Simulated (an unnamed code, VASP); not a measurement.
**TeWS (2H-WSTe monolayer) in two plane-wave programs**

Aim: how closely do two programs agree when they are given the same cell, functional and k mesh? Of the first pair: The structure shown is the start of the unnamed-code relaxation below; VASP solves that cell, so the two are compared at the walk's first step.

Method: plane waves, with VASP 6.6.1 beside it; PBE with D3(BJ), in the unnamed code.

## 1. Set-up

The cell holds 3 atoms: 1 Te, 1 W and 1 S. Its edges and angles: a = 3.365 Å, b = 3.365 Å, c = 38.414 Å, α = 90.0°, β = 90.0°, γ = 120.0°. Vacuum lies along c.

## 2. The unnamed code: relaxation, PBE with D3(BJ)

The unnamed code runs on its default PAW (the set named soft_2) files.

The two programs are compared at the cell with which this relaxation starts, whose forces are those of its first step.

File input.yaml:

```yaml
crystal:
  lattice:
    - [3.365, 0.0, 0.0]
    - [-1.6825, 2.9141754837, 0.0]
    - [0.0, 0.0, 38.4136501903]
  atoms:
    - { symbol: Te, position: [0.3333333333, 0.6666666667, 0.4516623626] }
    - { symbol: W, position: [0.0, 0.0, 0.5062296511] }
    - { symbol: S, position: [0.3333333333, 0.6666666667, 0.5483376374] }
  periodic: [true, true, false]
kpoints:
  mp_grid: { grid: [12, 12, 1] }
hamiltonian:
  xc: pbe
  dispersion: d3bj
scf:
  occupations: { method: fermi_dirac, width: 0.05 }
  convergence: { dr2_threshold: 1.0e-09 }
relax:
  f_tol: 0.004
  max_steps: 90
  cell: {}
output:
  write_potential: true
  write_density: true
  volumetric_format: npy
```

Command:

```sh
dft run input.yaml --threads 4 --pin off --max-ram 8192MiB --backend cpu --events-out ev --progress --plain --runs-dir out
```

Numbers of over 12 decimals in the logs are rounded to 6 here.

What it wrote:

```text
Warning: relax.cell: scf.convergence.dr2_threshold = 1e-9 eV is looser than the 1.59519992445e-10 eV advised for a relaxation that steers and ends on the stress (1e-10 eV for each atom of the cell: 3, times the square of relax.cell.stress_2d_tol = 0.05 N/m over 13.7 Å (the atoms' height at the walk's start and 5 Å past either face), 3.646e-2 GPa, over a crystal's default 0.05). What an SCF threshold leaves in a stress goes as its square root, and in the free energy as the threshold itself, and one threshold admits the most on a small cell: [figures from the program's tests cut] Set scf.convergence.dr2_threshold to 1.59519992445e-10 eV or tighter. [rest of the remark cut]
Engine: dft, x86_64-unknown-linux-gnu
Pseudopotentials: kind: paw
Pseudopotential: Te, paw, valence charge 16, recommended cutoff 420 eV (normal), Te.paw
Pseudopotential: W, paw, valence charge 14, recommended cutoff 420 eV (normal), W.paw
Pseudopotential: S, paw, valence charge 6, recommended cutoff 420 eV (normal), S.paw
Functional definition: PBE
  parameter kappa = 0.804
  parameter beta = 0.066725
  exchange = pbe_x(kappa = kappa, mu = beta*pi^2/3)
  correlation = pbe_c(beta = beta)
Crystal: 3 atoms, lattice volume = 376.692 Å³
Basis set: ecut = 420 eV, 7413 PW (Γ), exchange–correlation on 48×48×540 points (8 copies of the dense FFT grid, shifted against one another)
Bands: 22, of which v1, the nominal top of the filled ones, is band 18 counted from 1 (17 counted from 0)
Symmetry: 6 space group operations
Space group: P3m1 (ITA 156), of the structure as read, at distance tolerance 7.2e-5 Å
k-points: 19 of 144 (time reversal used)
Non-local potential: Te, projectors of the file, l = 0: 2, l = 1: 2, l = 2: 2, l = 3: 2
Non-local potential: W, projectors of the file, l = 0: 3, l = 1: 2, l = 2: 2, l = 3: 1
Non-local potential: S, projectors of the file, l = 0: 2, l = 1: 2, l = 2: 2
PAW form: soft (Blöchl's): semilocal exchange-correlation on the pseudo side does not see the compensation charge
PAW one-centre angular grid: Te, 590 points (default); XC on 64 Gauss nodes
PAW one-centre angular grid: W, 590 points (default); XC on 64 Gauss nodes
PAW one-centre angular grid: S, 110 points (default); XC on 64 Gauss nodes
Initial density: superposition of atomic densities (neutral atoms: chi_scale 0, normalization atom), corrected by the library's trained network
Initial wavefunctions: pseudopotential atomic-orbital guess
Functional: x = pbe(κ = 0.804, μ = 0.219515), c = pbe(β = 0.066725)
SCF iter   1: F=—  HF=-18268.600224 eV  |F-HF|=—  |Δ(HF+E_count)|=         —  Δρ=2.60e-3  dr2=6.66e-2  ethr=1.77e-3  ⟨swp⟩=15.5  Hψ=3480  notcnv=0
preconditioner: auto → Resta (q_TF=auto, 1.845 Å⁻¹)  ε∞=2.2  [insulator: Δε(μ)=1.219 eV  Ē_g=7.304 eV  σ=0.050 eV  W_gap=1.00  n_scr=22 (ndim 8)  ℏωp=8.1 eV  f_vac=0.795  D(μ)=0.00/eV (n_scr^D=0)  ε∞_Penn≈2.2  vacuum switching on, ρ_ref=3.9e-3 e/Å³]
SCF iter   2: F=—  HF=-18268.621880 eV  |F-HF|=—  |Δ(HF+E_count)|=   2.17e-2  Δρ=2.62e-3  dr2=3.33e-1  ethr=1.85e-4  ⟨swp⟩=4.5  Hψ=1098  notcnv=0  recentre
SCF iter   3: F=—  HF=-18268.599575 eV  |F-HF|=—  |Δ(HF+E_count)|=   2.23e-2  Δρ=1.77e-3  dr2=2.19e-2  ethr=1.85e-4  ⟨swp⟩=3.6  Hψ=716  notcnv=0
SCF iter   4: F=—  HF=-18268.600693 eV  |F-HF|=—  |Δ(HF+E_count)|=   1.12e-3  Δρ=8.30e-4  dr2=1.81e-3  ethr=6.08e-5  ⟨swp⟩=2.0  Hψ=624  notcnv=0
SCF iter   5: F=—  HF=-18268.601913 eV  |F-HF|=—  |Δ(HF+E_count)|=   1.22e-3  Δρ=2.03e-4  dr2=2.71e-4  ethr=5.02e-6  ⟨swp⟩=3.1  Hψ=908  notcnv=0
SCF iter   6: F=—  HF=-18268.601875 eV  |F-HF|=—  |Δ(HF+E_count)|=   3.80e-5  Δρ=7.71e-5  dr2=5.44e-5  ethr=7.52e-7  ⟨swp⟩=3.6  Hψ=901  notcnv=0
SCF iter   7: F=—  HF=-18268.601897 eV  |F-HF|=—  |Δ(HF+E_count)|=   2.20e-5  Δρ=4.00e-5  dr2=1.39e-5  ethr=1.51e-7  ⟨swp⟩=3.3  Hψ=785  notcnv=0
SCF iter   8: F=—  HF=-18268.601901 eV  |F-HF|=—  |Δ(HF+E_count)|=   3.93e-6  Δρ=2.21e-5  dr2=5.82e-6  ethr=3.87e-8  ⟨swp⟩=3.1  Hψ=858  notcnv=0
SCF iter   9: F=—  HF=-18268.601896 eV  |F-HF|=—  |Δ(HF+E_count)|=   5.35e-6  Δρ=1.37e-5  dr2=2.01e-6  ethr=1.62e-8  ⟨swp⟩=2.1  Hψ=618  notcnv=0
SCF iter  10: F=—  HF=-18268.601820 eV  |F-HF|=—  |Δ(HF+E_count)|=   7.58e-5  Δρ=3.73e-6  dr2=1.61e-7  ethr=5.58e-9  ⟨swp⟩=3.2  Hψ=757  notcnv=0
SCF iter  11: F=—  HF=-18268.601820 eV  |F-HF|=—  |Δ(HF+E_count)|=   1.14e-8  Δρ=6.53e-7  dr2=3.61e-9  ethr=4.48e-10  ⟨swp⟩=3.4  Hψ=905  notcnv=0
[...]
SCF iter   8: F=-18269.000572 eV  HF=-18269.000572 eV  |F-HF|=7.82e-10  |Δ(HF+E_count)|=   1.72e-9  Δρ=3.24e-7  dr2=5.45e-10  ethr=2.78e-12  ⟨swp⟩=12.2  Hψ=4183  notcnv=0
SCF 4 converged in 8 iterations: F = -18269.000572 eV  dr2 = 5.45e-10
relax step   4: F+E_penalty+E_count = -18269.00057175 eV  Δ(F+E_penalty+E_count) = -8.558e-4 eV  max|allowed force component| = 1.112e-2 eV/Å  Δτ_max = 0.0056 Å  P = +0.021 N/m  Ω = 368.720 Å³  energy of the carried Pulay correction = +2.518e-4 eV  fix = [c, alpha, beta]  reactions: c +0.000 N/m  (8 SCF iters, accepted)
[...]
relax step   5: F+E_penalty+E_count = -18269.00057247 eV  Δ(F+E_penalty+E_count) = -7.171e-7 eV  max|allowed force component| = 3.066e-4 eV/Å  Δτ_max = 0.0003 Å  P = -0.001 N/m  Ω = 368.819 Å³  energy of the carried Pulay correction = +2.487e-4 eV  fix = [c, alpha, beta]  reactions: c -0.000 N/m  (6 SCF iters, accepted)
[...]
relax step   6: F+E_penalty+E_count = -18269.00030484 eV  Δ(F+E_penalty+E_count) = +2.676e-4 eV  max|allowed force component| = 3.019e-4 eV/Å  Δτ_max = 0.0000 Å  P = +0.001 N/m  Ω = 368.819 Å³  fix = [c, alpha, beta]  reactions: c +0.000 N/m  stress off target by 1.20e-3 N/m on what of the cell is left free  SCF on the basis re-selected at this cell (its energy is not comparable with the rows above)  (5 SCF iters)
basis re-selected at this cell: Δ(F+E_penalty+E_count) = +2.676e-4 eV, ΔP = +0.002 N/m vs the last step (what re-selecting the basis moved, of the pressure what is left beyond the Pulay correction that the steps carried, after the strain that the cell walked since its last selection, with what the two solves' SCF thresholds leave and, on support functions, any second-order correction that the steps lacked; it is no m [...]
WARN: The output density's exchange-correlation potential varies sharply where the density is thin. Do not read a vacuum level from v_tot or v_xc, or from such a field of the output density. On a cell that repeats whose density bears no net charge and no dipole along the vacuum's axis use v_es (v_loc + v_h of the components); under efield.dipole_correction with no amplitude use v_es + v_field, which holds any externa [...]
SCF converged after 5 iterations
Free energy (F): -18269.000305 eV
Harris-Foulkes:  -18269.000305 eV  (|F-HF|=2.55e-11)
Internal energy: -18269.000305 eV  (E = F + TS)
E sigma→0 (E₀):  -18269.000305 eV
Entropy (-TS):   -0.000000 eV (-0.000 meV/atom)
Fermi energy:    -4.385165 eV
--- Per-component energies (eV) ---
  E_band       = -1018.717081
  E_kinetic    = 739.706019
  E_local      = -99901.700043  (includes V_loc(G=0)·N_el)
  E_nonlocal   = -280.536542
  E_hartree    = 49683.005764
  E_xc         = -488.978493
  E_vxc        = -431.287055  (∫ρ·V_xc dr)
  E_paw        = -13825.758821  (= ΣΔE_a)
  E_vpaw       = -510.911919  (= ΣTr[D̂ρ^β])
  E_aug_tail   = -0.000252  (compensation charges beyond the density's cutoff)
  E_ewald      = 45806.314405
  E_disp       = -1.052342  (pairwise vdW)
  E_smearing   = -0.000000  (= −TS)
  E_closure    = -0.000000  (closes the sum)
  Σ components = -18269.000305   (vs F -18269.000305, Δ=0.00e0)
--- Forces (eV/Å), atoms counted from 1 ---
  atom   1  Te     0.00000000    -0.00000000     0.00004002
  atom   2  W     -0.00000000     0.00000000    -0.00030205
  atom   3  S     -0.00000000     0.00000000     0.00026143
  max |Σ_I F_I| component: 5.98e-7 eV/Å
--- 2D stress c σ (N/m, compression-positive) ---
        0.001196      -0.000000      -0.000000
        0.000000       0.001196       0.000000
       -0.000000       0.000000       0.000000
  P = ½ c Tr σ = 0.0012 N/m
--- Band table (eV; the first three rows and the last of 19) ---
  k-point 0: bands = [... 14 lower, -7.8090, -5.8823, -5.8823, -5.0408, -2.2771, -2.2771, -1.4376, -1.2376]
  k-point 1: bands = [... 14 lower, -7.6376, -6.0965, -5.9824, -5.0736, -2.4045, -2.2054, -1.9027, -1.3509]
  k-point 2: bands = [... 14 lower, -7.7335, -6.6066, -6.1387, -5.3105, -2.9647, -2.3216, -2.2939, -1.3480]
  k-point 18: bands = [... 14 lower, -8.6856, -8.5140, -7.2460, -5.2954, -3.6246, -2.5857, -1.6446, -0.3197]
  the weakly bound empty levels are not read free of the cell's end (no_gap_told)
--- Relaxed structure (5 steps of the walk, 5 accepted, 1 SCFs on fresh bases) ---
  F+E_penalty+E_count = -18269.00030484 eV   max|allowed force component| = 3.019e-4 eV/Å   (the final SCF, on the basis selected at the relaxed cell)
  cell:  # Å, volume = 368.8186 Å³
    - [3.329648, 0, 0]
    - [-1.664824, 2.883560, 0]
    - [0, 0, 38.4136501903]
  atoms:
    - { symbol: Te, position: [0.333333, 0.666667, 0.455868] }
    - { symbol: W, position: [0, -3.700743415524894e-17, 0.505816] }
    - { symbol: S, position: [0.333333, 0.666667, 0.544546] }
```

Run time: 62 s. Hardware: 4 threads of Intel Xeon at 2.50GHz (Skylake/Cascade Lake), shared host; peak memory 0.75 GiB.

In the SCF lines HF is the Harris–Foulkes energy and dr2 the Hartree energy of the density residual, in eV; the loop may stop once dr2 is under the threshold and the program's other checks hold. Hψ counts applications of the Hamiltonian.

## 3. VASP: single point, PBE with D3(BJ), start cell, pair 1

The same cell, functional, mesh and smearing now go to VASP, with its own data sets.

Lines of VASP's logs that name or quote its potential files are left out.

File INCAR:

```
SYSTEM = TeWS
PREC = Accurate
ENCUT = 520
EDIFF = 1E-06
NELM = 120
ISMEAR = -1
SIGMA = 0.05
LREAL = .FALSE.
ALGO = Normal
GGA = PE
IVDW = 12
NBANDS = 15
LASPH = .TRUE.
LORBIT = 11
LWAVE = .FALSE.
LCHARG = .FALSE.
ISIF = 2
LDIPOL = .TRUE.
IDIPOL = 3
DIPOL = 0.5 0.5 0.502
LVHAR = .TRUE.
GGA_COMPAT = .FALSE.
EFERMI = MIDGAP
NELMDL = -8
```

File POSCAR:

```
TeWS
1.0
    3.3650000000      0.0000000000      0.0000000000
   -1.6825000000      2.9141750000      0.0000000000
    0.0000000000      0.0000000000     38.4136500000
Te W S
1 1 1
Direct
    0.3333334477      0.6666668954      0.4516623648
    0.0000001144      0.0000002287      0.5062296606
    0.3333334477      0.6666668954      0.5483376352
```

File KPOINTS:

```
Automatic mesh
0
Gamma
12 12 1
0 0 0
```

PAW data sets: Te, W and S (PBE family, release 64).

Command:

```sh
mpirun -np 1 vasp_std
```

What it wrote:

```text
[banner, memory and clock lines left out]
running    1 mpi-ranks, on    1 nodes
 distrk:  each k-point on    1 cores,    1 groups
 distr:  one band on    1 cores,    1 groups

 POSCAR found type information on POSCAR TeW S
 POSCAR found :  3 types and       3 ions
 LDA part: xc-table for (Slater+PW92), standard interpolation
 POSCAR, INCAR and KPOINTS ok, starting setup
 FFT: planning ... GRIDC
 FFT: planning ... GRID_SOFT
 FFT: planning ... GRID
 WAVECAR not read
 entering main loop
       N       E                     dE             d eps       ncg     rms          rms(c)
DAV:   1     0.129860475651E+03    0.12986E+03   -0.51534E+03   570   0.807E+02
DAV:   2    -0.382376602885E+01   -0.13368E+03   -0.12306E+03  1022   0.132E+02
DAV:   3    -0.218891802717E+02   -0.18065E+02   -0.17876E+02   801   0.656E+01
DAV:   4    -0.223717131901E+02   -0.48253E+00   -0.48022E+00   733   0.139E+01
DAV:   5    -0.223845643637E+02   -0.12851E-01   -0.12845E-01   847   0.221E+00
DAV:   6    -0.223849140369E+02   -0.34967E-03   -0.34966E-03   823   0.317E-01
DAV:   7    -0.223849173072E+02   -0.32702E-05   -0.32704E-05   896   0.311E-02
DAV:   8    -0.223849173926E+02   -0.85450E-07   -0.85491E-07   696   0.395E-03    0.188E+01
DAV:   9    -0.212840375711E+02    0.11009E+01   -0.38992E+00   871   0.138E+01    0.825E+00
DAV:  10    -0.212160247724E+02    0.68013E-01   -0.23378E+00   804   0.106E+01    0.498E+00
DAV:  11    -0.210119190266E+02    0.20411E+00   -0.78111E-01   721   0.599E+00    0.875E-01
DAV:  12    -0.209993286312E+02    0.12590E-01   -0.11518E-01   815   0.233E+00    0.334E-01
DAV:  13    -0.209986714137E+02    0.65722E-03   -0.15574E-02   703   0.863E-01    0.435E-01
DAV:  14    -0.209986712718E+02    0.14185E-06   -0.18313E-03   780   0.257E-01    0.380E-01
[...]
DAV:  22    -0.209977086817E+02   -0.85957E-04   -0.10250E-05   710   0.130E-02    0.142E-02
DAV:  23    -0.209977265296E+02   -0.17848E-04   -0.65079E-07   657   0.498E-03    0.859E-03
DAV:  24    -0.209977563867E+02   -0.29857E-04   -0.13356E-06   558   0.506E-03    0.490E-03
DAV:  25    -0.209977652945E+02   -0.89078E-05   -0.28154E-07   565   0.278E-03    0.611E-03
DAV:  26    -0.209977695931E+02   -0.42986E-05   -0.94554E-08   558   0.150E-03    0.410E-03
DAV:  27    -0.209977734743E+02   -0.38812E-05   -0.43991E-08   523   0.102E-03    0.129E-03
DAV:  28    -0.209977771066E+02   -0.36323E-05   -0.54362E-08   523   0.899E-04    0.130E-03
DAV:  29    -0.209977779709E+02   -0.86431E-06   -0.13419E-08   572   0.544E-04
   1 F= -.21991805E+02 E0= -.21991804E+02  d E =-.148262E-05
```

(Part 1 of 2 ends here.)

[Lines on the potential files, build, host, timing and source positions are cut from VASP's logs without a mark.]

[Logs are printed without paths, hosts, clocks, repeated set-up lines and the standing remarks that a program may print on its own settings, such as how far it seeks lower states.]

[Hosts, paths, dates, database ids (printed as entryN), source tags and the programs' standing remarks are cut or masked in the printed files.]

[VASP runs that did not converge can be left out without a line of their own.]
